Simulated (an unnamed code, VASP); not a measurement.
## Sb2O3 (antimony oxide glass): VASP beside the unnamed code

Aim: how closely do two programs agree when they are given the same cell, functional and k mesh? Of the first pair: The structure shown is the start of the unnamed-code relaxation below; VASP solves that cell, so the two are compared at the walk's first step.

Method: plane waves, with VASP 6.6.1 beside it; PBE, in the unnamed code.

**1. Set-up**

The cell holds 50 atoms: 20 Sb and 30 O. Cell: a = 9.860 Å, b = 9.860 Å, c = 9.860 Å, α = 90.0°, β = 90.0°, γ = 90.0°. As first built, before any earlier steps moved the atoms or strained the cell (in the runner's words): 50 atoms (20 Sb, 30 O) placed at random at 5.05 g/cm^3 and pushed apart to contact distance.

**2. The unnamed code: relaxation, PBE**

The unnamed code runs on its default PAW (the set named soft_2) files.

The two programs are compared at the cell with which this relaxation starts, whose forces are those of its first step.

input.yaml reads:

```yaml
crystal:
  lattice:
    - [9.8599, 0.0, 0.0]
    - [0.0, 9.8599, 0.0]
    - [0.0, 0.0, 9.8599]
  atoms:
    - { symbol: Sb, position: [0.27817, 0.24758, 0.98171] }
    - { symbol: Sb, position: [0.4108, 0.85877, 0.10041] }
    - { symbol: Sb, position: [0.38997, 0.95759, 0.71807] }
    - { symbol: Sb, position: [0.17285, 0.48138, 0.45279] }
    - { symbol: Sb, position: [0.44062, 0.3494, 0.67478] }
    - { symbol: Sb, position: [0.75229, 0.3961, 0.87763] }
    - { symbol: Sb, position: [0.62038, 0.15494, 0.07724] }
    - { symbol: Sb, position: [0.98009, 0.26057, 0.10024] }
    - { symbol: Sb, position: [0.80924, 0.52791, 0.51301] }
    - { symbol: Sb, position: [0.7407, 0.81119, 0.79097] }
    - { symbol: Sb, position: [0.31848, 0.04298, 0.41242] }
    - { symbol: Sb, position: [0.01382, 0.1004, 0.79853] }
    - { symbol: Sb, position: [0.22785, 0.60132, 0.88264] }
    - { symbol: Sb, position: [0.0708, 0.772, 0.61144] }
    - { symbol: Sb, position: [0.62841, 0.92446, 0.39574] }
    - { symbol: Sb, position: [0.82128, 0.88589, 0.12658] }
    - { symbol: Sb, position: [0.71688, 0.55584, 0.18844] }
    - { symbol: Sb, position: [0.10111, 0.76139, 0.28619] }
    - { symbol: Sb, position: [0.84023, 0.21619, 0.50231] }
    - { symbol: Sb, position: [0.41441, 0.48554, 0.2071] }
    - { symbol: O, position: [0.22052, 0.94302, 0.6179] }
    - { symbol: O, position: [0.55263, 0.76011, 0.23533] }
    - { symbol: O, position: [0.53982, 0.98699, 0.01134] }
    - { symbol: O, position: [0.62853, 0.23051, 0.8883] }
    - { symbol: O, position: [0.77685, 0.76826, 0.97403] }
    - { symbol: O, position: [0.24239, 0.9004, 0.2865] }
    - { symbol: O, position: [0.02009, 0.84792, 0.1195] }
    - { symbol: O, position: [0.36208, 0.41846, 0.8664] }
    - { symbol: O, position: [0.99262, 0.85283, 0.43943] }
    - { symbol: O, position: [0.34002, 0.76485, 0.83818] }
    - { symbol: O, position: [0.92349, 0.26953, 0.88577] }
    - { symbol: O, position: [0.59403, 0.47858, 0.3329] }
    - { symbol: O, position: [0.47772, 0.01233, 0.2814] }
    - { symbol: O, position: [0.01371, 0.54544, 0.56118] }
    - { symbol: O, position: [0.8117, 0.39886, 0.08446] }
    - { symbol: O, position: [0.37965, 0.16056, 0.65836] }
    - { symbol: O, position: [0.36828, 0.28519, 0.15844] }
    - { symbol: O, position: [0.75908, 0.36033, 0.62216] }
    - { symbol: O, position: [0.46776, 0.93831, 0.52676] }
    - { symbol: O, position: [0.79785, 0.63909, 0.70118] }
    - { symbol: O, position: [0.9028, 0.93288, 0.76694] }
    - { symbol: O, position: [0.80208, 0.07128, 0.03928] }
    - { symbol: O, position: [0.56696, 0.51577, 0.0663] }
    - { symbol: O, position: [0.25227, 0.40724, 0.62094] }
    - { symbol: O, position: [0.68046, 0.11975, 0.4453] }
    - { symbol: O, position: [0.29041, 0.62735, 0.07356] }
    - { symbol: O, position: [0.21631, 0.68264, 0.501] }
    - { symbol: O, position: [0.88335, 0.37912, 0.37961] }
    - { symbol: O, position: [0.08772, 0.09948, 0.99067] }
    - { symbol: O, position: [0.12938, 0.36841, 0.03285] }
kpoints:
  mp_grid: { grid: [1, 1, 1] }
hamiltonian:
  xc: pbe
scf:
  occupations: { method: fermi_dirac, width: 0.05 }
output:
  forces: true
  stress: true
relax:
  f_tol: 0.04
  max_steps: 60
  cell: { stress_tol: 0.1, fix: [alpha, beta, gamma] }
```

The run is started by

```
dft run input.yaml --threads 4 --pin off --max-ram 15360MiB --backend cpu --events-out ev --progress --plain --runs-dir out
```

Numbers of over 12 decimals in the logs are rounded to 6 here.

Output:

```text
The last accepted step is kept in <dir> (removed where the run ends without a failure and the disk answers)
Engine: dft, aarch64-unknown-linux-gnu
Pseudopotentials: kind: paw
Pseudopotential: Sb, paw, valence charge 15, recommended cutoff 420 eV (normal), Sb.paw
Pseudopotential: O, paw, valence charge 6, recommended cutoff 420 eV (normal), O.paw
Functional definition: PBE
  parameter kappa = 0.804
  parameter beta = 0.066725
  exchange = pbe_x(kappa = kappa, mu = beta*pi^2/3)
  correlation = pbe_c(beta = beta)
Crystal: 50 atoms, lattice volume = 958.556 Å³
Basis set: ecut = 420 eV, 18805 PW (Γ), exchange–correlation on 144×144×144 points (8 copies of the dense FFT grid, shifted against one another)
Bands: 290, of which v1, the nominal top of the filled ones, is band 240 counted from 1 (239 counted from 0)
Symmetry: 1 space group operations
Space group: P1 (ITA 1), of the structure as read, at distance tolerance 9.9e-5 Å
k-points: 1
Non-local potential: Sb, projectors of the file, l = 0: 2, l = 1: 2, l = 2: 2, l = 3: 2
Non-local potential: O, projectors of the file, l = 0: 2, l = 1: 2, l = 2: 1
PAW form: soft (Blöchl's): semilocal exchange-correlation on the pseudo side does not see the compensation charge
PAW one-centre angular grid: Sb, 590 points (default); XC on 64 Gauss nodes
PAW one-centre angular grid: O, 110 points (default); XC on 64 Gauss nodes
Initial density: superposition of atomic densities (neutral atoms: chi_scale 0, normalization atom), corrected by the library's trained network
Initial wavefunctions: pseudopotential atomic-orbital guess
Functional: x = pbe(κ = 0.804, μ = 0.219515), c = pbe(β = 0.066725)
SCF iter   1: F=—  HF=-146692.609804 eV  |F-HF|=—  |Δ(HF+E_count)|=         —  Δρ=3.95e-3  dr2=1.95e-1  ethr=1.77e-3  ⟨swp⟩=6.0  Hψ=1132  notcnv=0
preconditioner: auto → Resta (q_TF=auto, 2.431 Å⁻¹)  ε∞=4.1  [insulator: Δε(μ)=2.064 eV  Ē_g=11.333 eV  σ=0.050 eV  W_gap=1.00  n_scr=250 (ndim 8)  ℏωp=20.1 eV  f_vac=0.163  D(μ)=0.00/eV (n_scr^D=0)  ε∞_Penn≈4.1]
SCF iter   2: F=—  HF=-146692.585379 eV  |F-HF|=—  |Δ(HF+E_count)|=   2.44e-2  Δρ=2.29e-3  dr2=4.23e-2  ethr=4.05e-5  ⟨swp⟩=3.0  Hψ=584  notcnv=0  defer=37
SCF iter   3: F=—  HF=-146692.583439 eV  |F-HF|=—  |Δ(HF+E_count)|=   1.94e-3  Δρ=1.08e-3  dr2=1.56e-2  ethr=8.82e-6  ⟨swp⟩=2.0  Hψ=368  notcnv=0  defer=37
SCF iter   4: F=—  HF=-146692.583544 eV  |F-HF|=—  |Δ(HF+E_count)|=   1.05e-4  Δρ=3.80e-4  dr2=1.70e-3  ethr=3.24e-6  ⟨swp⟩=2.0  Hψ=367  notcnv=0  defer=37
SCF iter   5: F=—  HF=-146692.583828 eV  |F-HF|=—  |Δ(HF+E_count)|=   2.84e-4  Δρ=2.52e-4  dr2=6.87e-4  ethr=3.55e-7  ⟨swp⟩=2.0  Hψ=362  notcnv=0  defer=37
SCF iter   6: F=—  HF=-146692.583922 eV  |F-HF|=—  |Δ(HF+E_count)|=   9.42e-5  Δρ=1.08e-4  dr2=1.34e-4  ethr=1.43e-7  ⟨swp⟩=2.0  Hψ=362  notcnv=0  defer=37
SCF iter   7: F=—  HF=-146692.584041 eV  |F-HF|=—  |Δ(HF+E_count)|=   1.19e-4  Δρ=4.96e-5  dr2=2.85e-5  ethr=2.79e-8  ⟨swp⟩=2.0  Hψ=361  notcnv=0  defer=37
SCF iter   8: F=—  HF=-146692.584897 eV  |F-HF|=—  |Δ(HF+E_count)|=   8.56e-4  Δρ=2.73e-5  dr2=8.59e-6  ethr=5.94e-9  ⟨swp⟩=2.0  Hψ=407  notcnv=0  defer=40
SCF iter   9: F=—  HF=-146692.584902 eV  |F-HF|=—  |Δ(HF+E_count)|=   4.96e-6  Δρ=1.01e-5  dr2=1.25e-6  ethr=1.79e-9  ⟨swp⟩=2.0  Hψ=362  notcnv=0  defer=40
SCF iter  10: F=—  HF=-146692.584903 eV  |F-HF|=—  |Δ(HF+E_count)|=   1.05e-6  Δρ=7.03e-6  dr2=5.26e-7  ethr=2.61e-10  ⟨swp⟩=2.0  Hψ=388  notcnv=0  defer=40
SCF iter  11: F=-146692.584903 eV  HF=-146692.584903 eV  |F-HF|=3.14e-8  |Δ(HF+E_count)|=   1.62e-7  Δρ=2.09e-6  dr2=5.00e-8  ethr=2.08e-11  ⟨swp⟩=3.0  Hψ=925  notcnv=0
SCF 1 converged in 11 iterations: F = -146692.584903 eV  dr2 = 5.00e-8
  greatest PAW one-centre occupation: 0.997 electrons in one spin orbital (limit 2), on the Sb atom at site 6 (counted from 0), in its partial waves of l = 2
relax step   1: F+E_penalty+E_count = -146692.58490290 eV  Δ(F+E_penalty+E_count) = +0.000e0 eV  max|allowed force component| = 2.393e0 eV/Å  Δτ_max = 0.0000 Å  P = +2.538 GPa  Ω = 958.556 Å³  fix = [alpha, beta, gamma]  reactions: alpha +0.771, beta +0.364, gamma -0.113 GPa/rad  (11 SCF iters, dr2 threshold 1.00e-7 eV, accepted)
Crystal: 50 atoms, lattice volume = 1013.673 Å³
Basis set: ecut = 420 eV, 19783 PW (Γ), exchange–correlation on 144×144×144 points (8 copies of the dense FFT grid, shifted against one another)
Initial density: handed on by an earlier stage of this run
Initial wavefunctions: those handed on with the density
iter 1 solved again at ethr=2.94e-4 eV; its pass at ethr=3.10e-3 eV (dr2=1.41e0 eV) is discarded
SCF iter   1: F=—  HF=-146694.667841 eV  |F-HF|=—  |Δ(HF+E_count)|=         —  Δρ=1.65e-2  dr2=1.41e0  ethr=2.94e-4  ⟨swp⟩=3.0  Hψ=1571  notcnv=0
[...]
SCF converged after 5 iterations
Free energy (F): -146697.670828 eV
Harris-Foulkes:  -146697.670828 eV  (|F-HF|=3.58e-9)
Internal energy: -146697.670828 eV  (E = F + TS)
E sigma→0 (E₀):  -146697.670828 eV
Fermi energy:    5.627673 eV
--- Per-component energies (eV) ---
  E_band       = -5443.184125
  E_kinetic    = 9365.869859
  E_local      = -61344.611243  (includes V_loc(G=0)·N_el)
  E_nonlocal   = 8715.639179
  E_hartree    = 26763.490004
  E_xc         = -4966.135966
  E_vxc        = -4724.966747  (∫ρ·V_xc dr)
  E_paw        = -96263.067506  (= ΣΔE_a)
  E_vpaw       = -10982.172027  (= ΣTr[D̂ρ^β])
  E_aug_tail   = 0.072160  (compensation charges beyond the density's cutoff)
  E_ewald      = -28968.927314
  E_smearing   = -0.000000  (= −TS)
  E_closure    = -0.000000  (closes the sum)
  Σ components = -146697.670828   (vs F -146697.670828, Δ=0.00e0)
--- Forces (eV/Å), atoms counted from 1 ---
  atom   1  Sb     0.00141238     0.00097473     0.00070582
  atom   2  Sb     0.01018255     0.00205012    -0.00131800
  atom   3  Sb     0.00032075    -0.00599144    -0.00266637
  atom   4  Sb    -0.00409676     0.00752214    -0.00025769
  atom   5  Sb     0.00560475     0.00546123     0.00158604
  atom   6  Sb    -0.00407878     0.00056320    -0.00093215
  atom   7  Sb    -0.00258233    -0.00144888    -0.00471828
  atom   8  Sb    -0.00545944    -0.00608733     0.01320466
  atom   9  Sb     0.00686738     0.00409491     0.00634404
  atom  10  Sb    -0.00824407    -0.00194980     0.00299982
  atom  11  Sb     0.01084902    -0.01087132    -0.00970555
  atom  12  Sb     0.00983024    -0.00533115    -0.01946833
  atom  13  Sb     0.00692375    -0.00108223     0.00277765
  atom  14  Sb    -0.00157814     0.00465867    -0.00313232
  atom  15  Sb     0.00389580    -0.00134713    -0.00669284
  atom  16  Sb    -0.00061083    -0.00005973    -0.00165704
  atom  17  Sb     0.00669674     0.00121342     0.00173877
  atom  18  Sb     0.00225485    -0.00779399     0.00424975
  atom  19  Sb     0.00124049     0.00084871    -0.00169196
  atom  20  Sb     0.00362924     0.00938079     0.00541854
  atom  21  O     -0.00048313    -0.00131083     0.00412973
  atom  22  O     -0.00049805    -0.00331023     0.00546662
  atom  23  O      0.00072463     0.00110890     0.00019516
  atom  24  O      0.00232404    -0.00218122    -0.00099679
[...]
atom  43  O     -0.00055560     0.00191227     0.00107553
  atom  44  O     -0.00338376     0.00196097     0.00429290
  atom  45  O     -0.00363831    -0.00212193    -0.00624156
  atom  46  O     -0.00689582    -0.00133835     0.00156718
  atom  47  O     -0.00244713    -0.00679141    -0.00256467
  atom  48  O      0.00100215     0.00333927     0.00449911
  atom  49  O     -0.00594084     0.00324647    -0.00364164
  atom  50  O     -0.00275638     0.00124494    -0.00025450
  max |Σ_I F_I| component: 6.25e-6 eV/Å
--- Stress (GPa, compression-positive) ---
        0.012819      -0.539945      -0.302043
       -0.539946      -0.021364      -0.627791
       -0.302043      -0.627791       0.022416
  P = ⅓ Tr σ = 0.0046 GPa (0.046 kbar)
--- Relaxed structure (52 steps of the walk, 46 accepted, 3 SCFs on fresh bases) ---
  F+E_penalty+E_count = -146697.67082781 eV   max|allowed force component| = 1.947e-2 eV/Å   (the final SCF, on the basis selected at the relaxed cell)
  cell:  # Å, volume = 1111.2426 Å³
    - [10.460565, 0, 0]
    - [0, 9.678709, 0]
    - [0, 0, 10.975804]
  atoms:
    - { symbol: Sb, position: [0.329430, 0.280091, 0.985553] }
    - { symbol: Sb, position: [0.392483, 0.874252, 0.156228] }
    - { symbol: Sb, position: [0.347418, 0.979617, 0.741660] }
    - { symbol: Sb, position: [0.178761, 0.503182, 0.458656] }
    - { symbol: Sb, position: [0.400446, 0.384207, 0.696257] }
    - { symbol: Sb, position: [0.750163, 0.368133, 0.918958] }
    - { symbol: Sb, position: [0.624370, 0.107099, 0.103460] }
    - { symbol: Sb, position: [1.022116, 0.151837, 0.029401] }
    - { symbol: Sb, position: [0.819454, 0.559673, 0.536386] }
    - { symbol: Sb, position: [0.789006, 0.809847, 0.802599] }
    - { symbol: Sb, position: [0.273445, 0.081500, 0.456537] }
    - { symbol: Sb, position: [0.023764, 0.112985, 0.742364] }
    - { symbol: Sb, position: [0.267775, 0.660358, 0.913511] }
    - { symbol: Sb, position: [0.088523, 0.771585, 0.627366] }
    - { symbol: Sb, position: [0.563384, 0.936195, 0.419827] }
    - { symbol: Sb, position: [0.788749, 0.789146, 0.110064] }
    - { symbol: Sb, position: [0.841361, 0.429979, 0.232158] }
    - { symbol: Sb, position: [0.055310, 0.811467, 0.321010] }
    - { symbol: Sb, position: [0.815364, 0.191409, 0.486309] }
    - { symbol: Sb, position: [0.532932, 0.527545, 0.154358] }
    - { symbol: O, position: [0.178658, 0.967835, 0.636542] }
    - { symbol: O, position: [0.568690, 0.857573, 0.230701] }
    - { symbol: O, position: [0.447545, 1.034551, 0.056580] }
    - { symbol: O, position: [0.622926, 0.218985, 0.948666] }
    - { symbol: O, position: [0.883329, 0.750385, 0.949843] }
    - { symbol: O, position: [0.146601, 0.987545, 0.350037] }
    - { symbol: O, position: [-0.088317, 0.891412, 0.217963] }
    - { symbol: O, position: [0.342926, 0.462331, 0.865977] }
    - { symbol: O, position: [0.969448, 0.820574, 0.484435] }
    - { symbol: O, position: [0.304026, 0.757884, 0.761509] }
    - { symbol: O, position: [0.914509, 0.195437, 0.880566] }
    - { symbol: O, position: [0.655742, 0.413002, 0.255435] }
    - { symbol: O, position: [0.411770, 0.023760, 0.336647] }
    - { symbol: O, position: [0.00236306, 0.500365, 0.525193] }
    - { symbol: O, position: [0.856283, 0.325652, 0.074820] }
    - { symbol: O, position: [0.322783, 0.203322, 0.711776] }
    - { symbol: O, position: [0.400166, 0.382320, 0.126183] }
    - { symbol: O, position: [0.759660, 0.366105, 0.570630] }
    - { symbol: O, position: [0.411066, 0.975571, 0.563730] }
    - { symbol: O, position: [0.832820, 0.635695, 0.704400] }
    - { symbol: O, position: [0.929202, 0.928351, 0.731451] }
    - { symbol: O, position: [0.726688, -0.042796, 0.023390] }
    - { symbol: O, position: [0.645418, 0.514502, 0.00970828] }
    - { symbol: O, position: [0.246528, 0.461618, 0.621336] }
    - { symbol: O, position: [0.647166, 0.121728, 0.426705] }
    - { symbol: O, position: [0.415076, 0.732737, 0.00808755] }
    - { symbol: O, position: [0.207462, 0.704047, 0.484424] }
    - { symbol: O, position: [0.883195, 0.266478, 0.330984] }
    - { symbol: O, position: [0.132598, 0.061872, 0.885431] }
    - { symbol: O, position: [0.148359, 0.307984, 0.038399] }
```

Run time: 7.8 min. Hardware: 4 threads of Arm Neoverse V1, shared host; peak memory 1.2 GiB.

The column dr2 measures how far the density is from self-consistency, as an energy; F and HF (Harris–Foulkes) agree once it is small.

(Part 1 of 3 ends here.)

[Lines on the potential files, build, host, timing and source positions are cut from VASP's logs without a mark.]

[Logs are printed without paths, hosts, clocks, repeated set-up lines and the standing remarks that a program may print on its own settings, such as how far it seeks lower states.]

[Hosts, paths, dates, database ids (printed as entryN), source tags and the programs' standing remarks are cut or masked in the printed files.]

[VASP runs that did not converge can be left out without a line of their own.]
